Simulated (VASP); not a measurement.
# CS: screened Coulomb integrals of an active space by constrained RPA

CS, molecule in box, 2 atoms in the cell. PBE, constrained RPA for the effective Coulomb interaction; PAW potentials C_GW, S_GW (PBE set).

Target states: HOMO-2 to LUMO+1; Empty bands asked for: 150; Cutoff of the response function (eV): 100.

## Input

INCAR.step1:
```
SYSTEM = CS
  ALGO = Normal
  EDIFF = 1E-7
  ENCUT = 420
  GGA = PE
  ISMEAR = -1
  LASPH = .TRUE.
  LCHARG = .FALSE.
  LWAVE = .TRUE.
  NELM = 150
  PREC = Accurate
  SIGMA = 0.02
```

INCAR.step2, as INCAR.step1 but for:
```
- ALGO = Normal
- NELM = 150
+ ALGO = Exact
+ LOPTICS = .TRUE.
+ NBANDS = 155
+ NELM = 1
```

INCAR.step3:
```
SYSTEM = CS
ENCUT = 420
PREC = Accurate
ISMEAR = -1
SIGMA = 0.02
LASPH = .TRUE.
GGA = PE
ALGO = CRPA
NBANDS = 156
ENCUTGW = 100
PRECFOCK = Fast
LOCALIZED_BASIS = BLOCH
LWAVE = .FALSE.
LCHARG = .FALSE.
NCRPA_BANDS = 3 4 5 6 7
NTARGET_STATES = 3 4 5 6 7
```

KPOINTS:
```
k-points
0
Gamma
  1 1 1
```

POSCAR:
```
CS
1.0
    5.5000000000      0.0000000000      0.0000000000
    0.0000000000      5.5000000000      0.0000000000
    0.0000000000      0.0000000000      7.0300000000
C S
1 1
Direct
    0.5000000000      0.5000000000      0.3908292300
    0.5000000000      0.5000000000      0.6091707700
```

Commands (each step's output is kept before the next begins):
```
cat potpaw_PBE.64/C_GW/POTCAR potpaw_PBE.64/S_GW/POTCAR > POTCAR
cp INCAR.step1 INCAR
mpirun -np 4 vasp_std > vasp.out
cp INCAR.step2 INCAR
mpirun -np 4 vasp_std > vasp.out
cp INCAR.step3 INCAR
mpirun -np 4 vasp_std > vasp.out
```

## Result

- Screened Coulomb integral, mean over all pairs of target states (eV): 8.19
- Bare Coulomb integral, mean over all pairs (eV): 11.07

Target levels:

| Band | Energy (eV) | Occupation |
|---|---|---|
| 3 | -7.53 | 1.00 |
| 4 | -7.53 | 1.00 |
| 5 | -6.13 | 1.00 |
| 6 | -2.00 | 0.00 |
| 7 | -2.00 | 0.00 |

Screened density-density integrals (eV):

| Band | 3 | 4 | 5 | 6 | 7 |
|---|---|---|---|---|---|
| 3 | 8.78 | 8.52 | 7.51 | 7.97 | 8.22 |
| 4 | 8.52 | 8.78 | 7.51 | 8.22 | 7.97 |
| 5 | 7.51 | 7.51 | 9.72 | 8.12 | 8.12 |
| 6 | 7.97 | 8.22 | 8.12 | 8.68 | 7.96 |
| 7 | 8.22 | 7.97 | 8.12 | 7.96 | 8.68 |

Screened exchange integrals (eV):

| Band | 3 | 4 | 5 | 6 | 7 |
|---|---|---|---|---|---|
| 3 | 8.78 | 0.67 | 0.29 | 0.72 | 1.23 |
| 4 | 0.67 | 8.78 | 0.29 | 1.23 | 0.72 |
| 5 | 0.29 | 0.29 | 9.72 | 0.65 | 0.65 |
| 6 | 0.72 | 1.23 | 0.65 | 8.68 | 0.39 |
| 7 | 1.23 | 0.72 | 0.65 | 0.39 | 8.68 |

Bare density-density integrals (eV):

| Band | 3 | 4 | 5 | 6 | 7 |
|---|---|---|---|---|---|
| 3 | 11.92 | 11.58 | 10.00 | 10.56 | 10.89 |
| 4 | 11.58 | 11.92 | 10.00 | 10.89 | 10.56 |
| 5 | 10.00 | 10.00 | 13.96 | 11.28 | 11.28 |
| 6 | 10.56 | 10.89 | 11.28 | 11.65 | 10.77 |
| 7 | 10.89 | 10.56 | 11.28 | 10.77 | 11.65 |

Limits: bands 3 and 4 have equal energies; bands 6 and 7 have equal energies, and equal levels are mixed arbitrarily, so single integrals with them aren't fixed; the molecule sits in a small periodic box, whose images bear on all the integrals, and no larger one was tried.

VASP 6.6.1 took 25 s on 4 cores (AMD EPYC 9R45 (Zen 5)), a shared host.
